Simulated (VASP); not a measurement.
# Cr7Ge in VASP: single point with r2SCAN

Aim: the single point of Cr7Ge with r2SCAN.

Everything below comes from runs of VASP 6.6.1. Logs are shortened: lines on timing, memory, paths and dates and some standing lists are left out, and cuts for length are marked.

## 1. The cell of the first run

The cell holds a slab with vacuum, 8 atoms: a = 4.988 Å, b = 2.494 Å, c = 23.409 Å, α = 90.00°, β = 90.00°, γ = 70.53°.

## 2. Single point, r2SCAN

File POSCAR:

```
Cr7Ge
1.0
    4.9883063258      0.0000000000      0.0000000000
    0.8313843876      2.3515101531      0.0000000000
    0.0000000000      0.0000000000     23.4094025895
Cr Ge
7 1
Direct
    0.0000000000      0.0000000000      0.3631019616
    0.5000000000      0.0000000000      0.3631019616
    0.2500000000      0.5000000000      0.4500955327
    0.7500000000      0.5000000000      0.4500955327
   -0.0018539860     -0.0232467012      0.5347128803
    0.5018539860      0.0232467012      0.5347128803
    0.2500000000      0.5000000000      0.6139015182
    0.7500000000      0.5000000000      0.6275788891
```

File INCAR.step1:

```
  PREC = Accurate
  ENCUT = 520
  ISMEAR = -1
  SIGMA = 0.05
  LREAL = F
  LASPH = T
  NELM = 60
  LDIPOL = T
  IDIPOL = 3
  DIPOL = 0.5 0.5 0.492
  NBANDS = 59
  GGA = PE
  ALGO = Normal
  EDIFF = 1E-4
  LWAVE = T
  LCHARG = F
  KPAR = 4
```

File INCAR.step2:

```
  PREC = Accurate
  ENCUT = 520
  EDIFF = 1E-7
  ISMEAR = -1
  SIGMA = 0.05
  LREAL = F
  LASPH = T
  NELM = 60
  ALGO = Normal
  ISIF = 2
  LWAVE = F
  LCHARG = F
  LDIPOL = T
  IDIPOL = 3
  DIPOL = 0.5 0.5 0.492
  METAGGA = R2SCAN
  LMIXTAU = T
  NBANDS = 59
  ISTART = 1
  KPAR = 4
```

File KPOINTS:

```
regular mesh
0
Gamma
  14 26 1
```

Potentials or basis: VASP PAW PBE potentials, release 64 (Cr_pv, Ge_d).

On the command line:

```
$ cat potpaw_PBE.64/Cr_pv/POTCAR potpaw_PBE.64/Ge_d/POTCAR > POTCAR
$ cp INCAR.step1 INCAR
$ mpirun -np 4 vasp_std > vasp.out
$ cp INCAR.step2 INCAR
$ mpirun -np 4 vasp_std > vasp.out
```

OUTCAR:

```text
PREC = Accurate
   ENCUT = 520
   EDIFF = 1E-7
   ISMEAR = -1
   LREAL = F
   LASPH = T
   NELM = 60
   ISIF = 2
   METAGGA = R2SCAN
   ISTART = 1

 ion  position               nearest neighbor table
   1  0.000  0.000  0.363-   4 2.49   3 2.49   2 2.49   2 2.49   4 2.88   3 2.88   2 2.88   2 2.88

   2  0.500  0.000  0.363-   3 2.49   4 2.49   1 2.49   1 2.49   4 2.88   3 2.88   1 2.88   1 2.88

   3  0.250  0.500  0.450-   5 2.43   6 2.43   1 2.49   2 2.49   4 2.49   4 2.49   2 2.88   1 2.88
                             4 2.88   4 2.88   6 2.88   5 2.88
   4  0.750  0.500  0.450-   6 2.47   5 2.47   1 2.49   2 2.49   3 2.49   3 2.49   6 2.80   5 2.80
                             1 2.88   2 2.88   3 2.88   3 2.88
   5  0.998  0.977  0.535-   7 2.33   3 2.43   6 2.44   4 2.47   6 2.55   8 2.62   7 2.79   4 2.80
                             6 2.83   3 2.88   6 2.94   8 2.94
   6  0.502  0.023  0.535-   7 2.33   3 2.43   5 2.44   4 2.47   5 2.55   8 2.62   7 2.79   4 2.80
                             5 2.83   3 2.88   5 2.94   8 2.94
   7  0.250  0.500  0.614-   5 2.33   6 2.33   8 2.51   8 2.51   5 2.79   6 2.79   8 2.90   8 2.90

   8  0.750  0.500  0.628-   7 2.51   7 2.51   5 2.62   6 2.62   7 2.90   7 2.90   6 2.94   5 2.94

  LATTYP: Found a simple monoclinic cell.
 ALAT       =     2.4941531629
 B/A-ratio  =     9.3857117268
 C/A-ratio  =     1.9148542155
 COS(beta)  =    -0.1740776560

  Lattice vectors:

 A1 = (   0.8313843876,   2.3515101531,   0.0000000000)
 A2 = (   0.0000000000,   0.0000000000,  23.4094025895)
 A3 = (   4.1569219382,  -2.3515101531,   0.0000000000)

Analysis of symmetry for initial positions (statically):
=====================================================================
 Subroutine PRICEL returns:
 Original cell was already a primitive cell.

 Routine SETGRP: Setting up the symmetry group for a
 simple monoclinic supercell.

 Subroutine GETGRP returns: Found  2 space group operations
 (whereof  1 operations were pure point group operations)
 out of a pool of  4 trial point group operations.

The static configuration has the point symmetry C_1 .
 The point group associated with its full space group is C_2 .

Analysis of symmetry for dynamics (positions and initial velocities):
=====================================================================
 Subroutine PRICEL returns:
 Original cell was already a primitive cell.

 Routine SETGRP: Setting up the symmetry group for a
 simple monoclinic supercell.

 Subroutine GETGRP returns: Found  2 space group operations
 (whereof  1 operations were pure point group operations)
 out of a pool of  4 trial point group operations.

[... 126 lines left out ...]
   EMIN   =  10.00;   EMAX   =-10.00  energy-range for DOS
   EFERMI =   0.00;   METHOD = LEGACY
   ISMEAR =    -1;   SIGMA  =   0.05  broadening in eV -4-tet -1-fermi 0-gaus
   EFERMI_NEDOS =   21; number of points for ismear=-14 and -15
   IALGO  =     38    algorithm
   IMIX   =      4    mixing-type and parameters
     AMIX     =   0.40;   BMIX     =  1.00
     AMIX_MAG =   1.60;   BMIX_MAG =  1.00
  volume/ion in A,a.u.               =      34.32       231.63
  Fermi-wavevector in a.u.,A,eV,Ry     =   1.161235  2.194416 18.347001  1.348467
  Thomas-Fermi vector in A             =   2.297809
   LORBIT       =      0    0 simple, 1 ext, 2 COOP (PROOUT), +10 PAW based schemes
   METAGGA = R2SCAN    functional components
   LHFCALC =     F    Hartree Fock is set to
   AEXX    =    0.0000 exact exchange contribution
   IVDW    =     0    specifies the selected vdW correction
   LEPSILON=     F    determine dielectric tensor
   LRPA    =     F    only Hartree local field effects (RPA)
 non-spin polarized calculation
  energy-cutoff  :      520.00
  volume of cell :      274.59
 maximum number of plane-waves:      7466
 NGX is ok and might be reduce to    40
   NGX = 19   NGY =  9   NGZ = 87

 number of electron      98.0000002 magnetization

 dipolmoment           0.000000      0.000000     -0.042926 electrons x Angstroem

 Free energy of the ion-electron system (eV)
  ---------------------------------------------------
  ext. energy  EPLUGINS =         0.00000000
  ---------------------------------------------------
  free energy    TOTEN  =      -113.36178474 eV

  energy without entropy =     -113.30579278  energy(sigma->0) =     -113.33378876

 E-fermi :   0.8173     XC(G=0):  -5.9511

 val. band max:        0.8166654691   @ k =   0.2857   0.2308   0.0000
 cond. band min:       0.8180425556   @ k =  -0.0714   0.4615   0.0000
 fundamental gap:      0.0013770865
 Fermi energy:         0.8172828600

 k-point     1 :       0.0000    0.0000    0.0000
  band No.  band energies     occupation
      1     -44.4140      2.00000
      2     -44.4096      2.00000
      3     -44.3384      2.00000
      4     -44.1264      2.00000
      5     -44.0586      2.00000
      6     -44.0554      2.00000
[... 1477 lines left out ...]
     58       2.1551      0.00000
     59       2.1775      0.00000

 [... further k-points ...]

------------------------ aborting loop because EDIFF is reached ----------------------------------------

 vacuum level on the upper side and lower side of the slab       (xc-potential included)        -0.327         0.317

  FORCE on cell =-STRESS in cart. coord.  units (eV):
  Direction    XX          YY          ZZ          XY          YZ          ZX
  --------------------------------------------------------------------------------------
  -------------------------------------------------------------------------------------
  Total       -9.3915272     -7.4075225     -3.6738114      2.3562920      0.0000000      0.0000000
  in kB      -54.7969642    -43.2208457    -21.4356734     13.7483125      0.0000000      0.0000000
  external PRESSURE =     -39.8178278 kB  Pullay stress =       0.0000000 kB

 VOLUME and BASIS-vectors are now :
 -----------------------------------------------------------------------------
  energy-cutoff  :      520.00
  volume of cell :      274.59
      direct lattice vectors                 reciprocal lattice vectors
     4.988306326  0.000000000  0.000000000     0.200468843 -0.070876439  0.000000000
     0.831384388  2.351510153  0.000000000     0.000000000  0.425258636  0.000000000
     0.000000000  0.000000000 23.409402590     0.000000000  0.000000000  0.042717878

 POSITION                                       TOTAL-FORCE (eV/Angst)
 -----------------------------------------------------------------------------------
      0.00000      0.00000      8.50000        -0.002825      0.148017      0.944812
      2.49415      0.00000      8.50000         0.002825     -0.148017      0.944812
      1.66277      1.17576     10.53647         0.000000      0.000000     -0.694873
      4.15692      1.17576     10.53647         0.000000      0.000000     -1.247615
      5.79112      2.29685     12.51731        -0.033433     -0.001474     -0.014207
      2.52273      0.05466     12.51731         0.033433      0.001474     -0.014207
      1.66277      1.17576     14.37107         0.000000      0.000000      0.034152
      4.15692      1.17576     14.69125         0.000000      0.000000      0.047124
 -----------------------------------------------------------------------------------
    total drift:                                0.000000      0.000001     -0.004393

  FREE ENERGIE OF THE ION-ELECTRON SYSTEM (eV)
  ---------------------------------------------------
  free  energy   TOTEN  =      -113.3617847398 eV

  energy  without entropy=     -113.3057927836  energy(sigma->0) =     -113.33378876

 vacuum level on the upper side and lower side of the slab         5.097         5.756
```

OSZICAR.step1:

```text
N       E                     dE             d eps       ncg     rms          rms(c)
DAV:   1     0.123012762019E+04    0.12301E+04   -0.58192E+04 29667   0.220E+03
DAV:   2     0.381134329907E+02   -0.11920E+04   -0.11620E+04 22635   0.690E+02
DAV:   3    -0.723075239432E+02   -0.11042E+03   -0.10612E+03 28984   0.183E+02
[... 16 lines left out ...]
DAV:  20    -0.674412658096E+02    0.30526E-02   -0.23748E-02 28792   0.886E-01    0.355E-01
DAV:  21    -0.674413084424E+02   -0.42633E-04   -0.44531E-03 30096   0.478E-01    0.158E-01
DAV:  22    -0.674416475440E+02   -0.33910E-03   -0.42408E-04 21136   0.132E-01    0.106E-01
DAV:  23    -0.674419511510E+02   -0.30361E-03   -0.53541E-04 22136   0.131E-01    0.753E-02
DAV:  24    -0.674420288112E+02   -0.77660E-04   -0.89918E-05 14169   0.725E-02
   1 F= -.67442029E+02 E0= -.67410037E+02  d E =-.639839E-01
```

Wall time 1.8 h (4 MPI ranks of Intel Xeon Platinum 8488C (Sapphire Rapids), shared host); peak memory 2 GiB.

What came out:

```yaml
Free_energy: -113.3618 eV
Largest_force: 1.248 eV/Å
Band_gap_on_the_k_mesh: zero (bands 49 and 50 overlap by 1.16 eV)
```

Forces in eV/Å, atoms in the order of the input:
```
Cr  -0.003  0.148  0.945
Cr   0.003 -0.148  0.945
Cr   0.000  0.000 -0.695
Cr   0.000  0.000 -1.248
Cr  -0.033 -0.001 -0.014
Cr   0.033  0.001 -0.014
Cr   0.000  0.000  0.034
Ge   0.000  0.000  0.047
```

Levels at points of the mesh, in eV from the Fermi level:
| k point | band 45 | band 46 | band 47 | band 48 | band 49 | band 50 | band 51 | band 52 | band 53 | band 54 |
| --- | --- | --- | --- | --- | --- | --- | --- | --- | --- | --- |
| (0.00, 0.00, 0.00) | -0.96 | -0.82 | -0.82 | -0.37 | 0.27 | 0.36 | 0.75 | 0.96 | 1.06 | 1.10 |
| (0.50, 0.00, 0.00) | -1.39 | -1.33 | -1.13 | -1.10 | 0.30 | 0.38 | 0.45 | 0.78 | 0.88 | 0.92 |
| (0.00, 0.50, 0.00) | -0.71 | -0.43 | 0.04 | 0.22 | 0.70 | 0.93 | 1.04 | 1.13 | 1.17 | 1.27 |
| (0.50, 0.50, 0.00) | -0.79 | -0.73 | -0.62 | -0.56 | 0.17 | 0.36 | 0.45 | 0.71 | 0.92 | 0.97 |

Caveat: the PAW data sets were made with another functional, which shifts forces and pressure a little; the run has no spin polarisation. Spin polarisation is off, so any magnetic state and its effect on volume and gap are missing.
